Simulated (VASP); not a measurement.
Computed with PBEsol GGA, VASP's PBE PAW potentials (set 64) (plane waves; VASP).

The input files of a VASP run:

File KPOINTS:
```
K-points
0
gamma
  7 7 5
0 0 0
```

POSCAR:
```
SiC
1
    3.1138158600     0.0000000000     0.0000000000
    0.0000000000     3.1138158600     0.0000000000
    0.0000000000     0.0000000000     4.3251200000
Si C
2 2
Direct
  0.0000000000   0.0000000000   0.0000000000
  0.5000000000   0.5000000000   0.5000000000
  0.5000000000   0.0000000000   0.2500000000
  0.0000000000   0.5000000000   0.7500000000
```

INCAR:
```
SYSTEM = SiC
PREC = Accurate
ENCUT = 620
EDIFF = 1E-6
NELM = 100
ALGO = Normal
LREAL = .FALSE.
LASPH = .TRUE.
ISMEAR = 0
SIGMA = 0.05
GGA = PS
LWAVE = .FALSE.
LCHARG = .FALSE.
IBRION = 2
ISIF = 3
NSW = 30
EDIFFG = -0.01
LATTICE_CONSTRAINTS = .FALSE. .FALSE. .TRUE.
```

POTCAR, in this order: Si C (PBE.64 set). Program: vasp_std.

What VASP printed:

### OUTCAR
```
 ion  position               nearest neighbor table
   1  0.000  0.000  0.000-   3 1.90   4 1.90   4 1.90   3 1.90   2 3.09   2 3.09   2 3.09   2 3.09
                             2 3.09   2 3.09   2 3.09   2 3.09
   2  0.500  0.500  0.500-   3 1.90   4 1.90   3 1.90   4 1.90   1 3.09   1 3.09   1 3.09   1 3.09
                             1 3.09   1 3.09   1 3.09   1 3.09
   3  0.500  0.000  0.250-   1 1.90   2 1.90   2 1.90   1 1.90
   4  0.000  0.500  0.750-   1 1.90   2 1.90   1 1.90   2 1.90
  LATTYP: Found a simple tetragonal cell.
 ALAT       =     3.1138158600
 C/A-ratio  =     1.3890095608
 Subroutine PRICEL returns following result:
  LATTYP: Found a body centered tetragonal cell.
 ALAT       =     3.1138158600
 C/A-ratio  =     1.3890095608
 Subroutine GETGRP returns: Found  8 space group operations
The static configuration has the point symmetry D_2d.
The dynamic configuration has the point symmetry D_2d.
 Subroutine INISYM returns: Found  8 space group operations
 Subroutine IBZKPT returns following result:
 Found     30 irreducible k-points:

 Following reciprocal coordinates:
            Coordinates               Weight
  0.000000  0.000000  0.000000      1.000000
  0.142857  0.000000  0.000000      4.000000
  0.285714  0.000000  0.000000      4.000000
  0.428571  0.000000  0.000000      4.000000
  0.142857  0.142857  0.000000      4.000000
  0.285714  0.142857  0.000000      8.000000
  0.428571  0.142857  0.000000      8.000000
  0.285714  0.285714  0.000000      4.000000
  0.428571  0.285714  0.000000      8.000000
  0.428571  0.428571  0.000000      4.000000
  0.000000  0.000000  0.200000      2.000000
  0.142857  0.000000  0.200000      8.000000
  0.285714  0.000000  0.200000      8.000000
  0.428571  0.000000  0.200000      8.000000
  0.142857  0.142857  0.200000      8.000000
  0.285714  0.142857  0.200000     16.000000
  0.428571  0.142857  0.200000     16.000000
  0.285714  0.285714  0.200000      8.000000
  0.428571  0.285714  0.200000     16.000000
  0.428571  0.428571  0.200000      8.000000
  0.000000  0.000000  0.400000      2.000000
  0.142857  0.000000  0.400000      8.000000
  0.285714  0.000000  0.400000      8.000000
  0.428571  0.000000  0.400000      8.000000
  0.142857  0.142857  0.400000      8.000000
  0.285714  0.142857  0.400000     16.000000
  0.428571  0.142857  0.400000     16.000000
  0.285714  0.285714  0.400000      8.000000
  0.428571  0.285714  0.400000     16.000000
  0.428571  0.428571  0.400000      8.000000
   k-points           NKPTS =     30   k-points in BZ     NKDIM =     30   number of bands    NBANDS=     12
   number of dos      NEDOS =    301   number of ions     NIONS =      4
   total plane-waves  NPLWV =  28224
   dimension x,y,z NGX =    28 NGY =   28 NGZ =   36
   dimension x,y,z NGXF=    56 NGYF=   56 NGZF=   72
   ions per type =               2   2
   PREC   = accura    normal or accurate (medium, high low for compatibility)
   ISTART =      0    job   : 0-new  1-cont  2-samecut
   ICHARG =      2    charge: 1-file 2-atom 10-const
   ISPIN  =      1    spin polarized calculation?
   LNONCOLLINEAR =      F non collinear calculations
   LSORBIT =      F    spin-orbit coupling
   INIWAV =      1    electr: 0-lowe 1-rand  2-diag
   ENCUT  =  620.0 eV  45.57 Ry    6.75 a.u.   6.32  6.32  8.78*2*pi/ulx,y,z
   NELM   =    100;   NELMIN=  2; NELMDL= -5     # of ELM steps
   EDIFF  = 0.1E-05   stopping-criterion for ELM
   LREAL  =      F    real-space projection
   NLSPLINE    = F    spline interpolate recip. space projectors
   LMAXMIX     =    2 max onsite mixed and CHGCAR
   VOSKOWN=      0    Vosko Wilk Nusair interpolation
   EDIFFG = -.1E-01   stopping-criterion for IOM
   NSW    =     30    number of steps for IOM
...
```

OSZICAR:
```
       N       E                     dE             d eps       ncg     rms          rms(c)
DAV:   1     0.404286817514E+02    0.40429E+02   -0.81690E+03   720   0.135E+03
DAV:   2    -0.318094500405E+02   -0.72238E+02   -0.65343E+02   992   0.202E+02
DAV:   3    -0.352958648408E+02   -0.34864E+01   -0.34636E+01   924   0.442E+01
DAV:   4    -0.353397936915E+02   -0.43929E-01   -0.43850E-01   892   0.565E+00
DAV:   5    -0.353405876383E+02   -0.79395E-03   -0.79387E-03   896   0.712E-01    0.121E+01
DAV:   6    -0.319593562239E+02    0.33812E+01   -0.97531E+00   892   0.198E+01    0.554E+00
DAV:   7    -0.318498734834E+02    0.10948E+00   -0.91449E-01   932   0.634E+00    0.236E+00
DAV:   8    -0.318224012047E+02    0.27472E-01   -0.57240E-02   856   0.172E+00    0.501E-01
DAV:   9    -0.318199895909E+02    0.24116E-02   -0.73653E-03   888   0.611E-01    0.125E-01
DAV:  10    -0.318200931091E+02   -0.10352E-03   -0.51244E-04   872   0.172E-01    0.564E-02
DAV:  11    -0.318200931399E+02   -0.30807E-07   -0.42756E-05   920   0.562E-02    0.126E-02
DAV:  12    -0.318200935945E+02   -0.45454E-06   -0.25014E-06   804   0.118E-02
   1 F= -.31820094E+02 E0= -.31820094E+02  d E =-.318201E+02
```

File OUTCAR:
```
------------------------ aborting loop because EDIFF is reached ----------------------------------------
  FORCE on cell =-STRESS in cart. coord.  units (eV):
  Direction    XX          YY          ZZ          XY          YZ          ZX
  --------------------------------------------------------------------------------------
  Total       -1.1240638     -1.1240638     -0.0015171      0.0000000      0.0000000      0.0000000
  in kB      -42.9454862    -42.9454862     -0.0579623      0.0000000      0.0000000      0.0000000
  external PRESSURE =     -28.6496449 kB  Pullay stress =       0.0000000 kB
  volume of cell :       41.94
      direct lattice vectors                 reciprocal lattice vectors
     3.113815860  0.000000000  0.000000000     0.321149369  0.000000000  0.000000000
     0.000000000  3.113815860  0.000000000     0.000000000  0.321149369  0.000000000
     0.000000000  0.000000000  4.325120000     0.000000000  0.000000000  0.231207458
  FREE ENERGIE OF THE ION-ELECTRON SYSTEM (eV)
  ---------------------------------------------------
  free  energy   TOTEN  =       -31.8200935945 eV

  energy  without entropy=      -31.8200935945  energy(sigma->0) =      -31.82009359

 reached required accuracy - stopping structural energy minimisation
```
(Selected blocks of OUTCAR.)

The compound is SiC in the zinc blende structure. This cell is a film held at an in-plane strain of +1 % and +1 %.
